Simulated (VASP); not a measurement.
Calculation: PBEsol GGA, VASP's PBE PAW potentials (set 64) (plane waves; VASP). Each cell was relaxed at this level, without spin-orbit coupling.

Question: Which of these comes out without a gap?
A) Si, Fd-3m (227)
B) SiC, P6_3mc (186)
C) MoTe2, P6_3/mmc (194)
D) Sb, R-3m (166)

Answer: D, Sb, R-3m (166). The others have gaps of 0.72 eV (MoTe2, P6_3/mmc (194)), 0.46 eV (Si, Fd-3m (227)), 1.91 eV (SiC, P6_3mc (186)).
